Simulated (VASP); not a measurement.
Calculation: LDA (Ceperley-Alder, Perdew-Zunger), VASP's LDA PAW potentials (set 64) (plane waves; VASP 6.6.1).

A VASP calculation is set up with these files.

**KPOINTS**
```
Automatic
0
Gamma
 7 7 9
0 0 0
```

**POSCAR**
```
PbO2
1
    4.6975567508     0.0000000000     0.0000000000
    0.0000000000     4.6975567508     0.0000000000
    0.0000000000     0.0000000000     3.3721625807
Pb O
2 4
Direct
  0.0000000000   0.0000000000   0.0000000000
  0.5000000000   0.5000000000   0.5000000000
  0.3075083195   0.3075083195   0.0000000000
  0.8075083195   0.1924916805   0.5000000000
  0.1924916805   0.8075083195   0.5000000000
  0.6924916805   0.6924916805   0.0000000000
```

INCAR:
```
SYSTEM = PbO2
PREC = Accurate
ENCUT = 620
EDIFF = 1E-6
NELM = 100
ALGO = Normal
LREAL = .FALSE.
LASPH = .TRUE.
ISMEAR = 1
SIGMA = 0.1
LMAXMIX = 4
LWAVE = .FALSE.
LCHARG = .FALSE.
IBRION = 2
ISIF = 3
NSW = 40
EDIFFG = -0.02
PSTRESS = 200
```

POTCAR, in this order: Pb_d O (LDA.64 set). Program: vasp_std.

The resulting files:

OSZICAR:
```
       N       E                     dE             d eps       ncg     rms          rms(c)
DAV:   1     0.745739552802E+03    0.74574E+03   -0.29588E+04  3108   0.239E+03
DAV:   2     0.600504515406E+02   -0.68569E+03   -0.66042E+03  3424   0.612E+02
DAV:   3    -0.378127856331E+02   -0.97863E+02   -0.95953E+02  3914   0.247E+02
DAV:   4    -0.420902336426E+02   -0.42774E+01   -0.42642E+01  3738   0.537E+01
DAV:   5    -0.422771552204E+02   -0.18692E+00   -0.18689E+00  4147   0.107E+01    0.143E+01
DAV:   6    -0.362504542908E+02    0.60267E+01   -0.24523E+01  4831   0.628E+01    0.408E+00
DAV:   7    -0.362653304202E+02   -0.14876E-01   -0.18686E+00  3339   0.101E+01    0.264E+00
DAV:   8    -0.362063038480E+02    0.59027E-01   -0.48294E-01  4886   0.828E+00    0.116E+00
DAV:   9    -0.361772264587E+02    0.29077E-01   -0.11379E-01  4937   0.490E+00    0.144E-01
DAV:  10    -0.361778996641E+02   -0.67321E-03   -0.93094E-03  4532   0.757E-01    0.613E-02
DAV:  11    -0.361778980273E+02    0.16367E-05   -0.18479E-04  3944   0.124E-01    0.226E-02
DAV:  12    -0.361778918973E+02    0.61300E-05   -0.18257E-05  4602   0.839E-02    0.117E-02
DAV:  13    -0.361778904457E+02    0.14516E-05   -0.84179E-06  4379   0.351E-02    0.215E-03
DAV:  14    -0.361778905438E+02   -0.98073E-07   -0.13906E-06  2441   0.813E-03
   1 F= -.26888826E+02 E0= -.26888984E+02  d E =-.268888E+02
```

File OUTCAR:
```
------------------------ aborting loop because EDIFF is reached ----------------------------------------
  FORCE on cell =-STRESS in cart. coord.  units (eV):
  Direction    XX          YY          ZZ          XY          YZ          ZX
  --------------------------------------------------------------------------------------
  Total        9.2485455      9.2485455      9.2414636     -0.0000000      0.0000000      0.0000000
  in kB      199.1275927    199.1275927    198.9751147     -0.0000000      0.0000000      0.0000000
  external PRESSURE =      -0.9232333 kB  Pullay stress =     200.0000000 kB
  volume of cell :       74.41
      direct lattice vectors                 reciprocal lattice vectors
     4.697556751  0.000000000  0.000000000     0.212876619  0.000000000  0.000000000
     0.000000000  4.697556751  0.000000000     0.000000000  0.212876619  0.000000000
     0.000000000  0.000000000  3.372162581     0.000000000  0.000000000  0.296545607
 POSITION                                       TOTAL-FORCE (eV/Angst)
 -----------------------------------------------------------------------------------
      0.00000      0.00000      0.00000        -0.000000      0.000000      0.000000
      2.34878      2.34878      1.68608        -0.000000      0.000000      0.000000
      1.44454      1.44454      0.00000        -0.004126     -0.004126     -0.000000
      3.79332      0.90424      1.68608        -0.004126      0.004126      0.000000
      0.90424      3.79332      1.68608         0.004126     -0.004126      0.000000
      3.25302      3.25302      0.00000         0.004126      0.004126      0.000000
 -----------------------------------------------------------------------------------
    total drift:                                0.000000      0.000000      0.000000
  FREE ENERGIE OF THE ION-ELECTRON SYSTEM (eV)
  ---------------------------------------------------
  free  energy   TOTEN  =       -36.1778905438 eV

  energy  without entropy=      -36.1783660777  energy(sigma->0) =      -36.17804906
  enthalpy is  TOTEN    =       -26.8888258156 eV   P V=        9.2890647282

 reached required accuracy - stopping structural energy minimisation
```
(Selected blocks of OUTCAR.)

The compound is PbO2 in the rutile structure. It was relaxed first under an external pressure of 20 GPa.
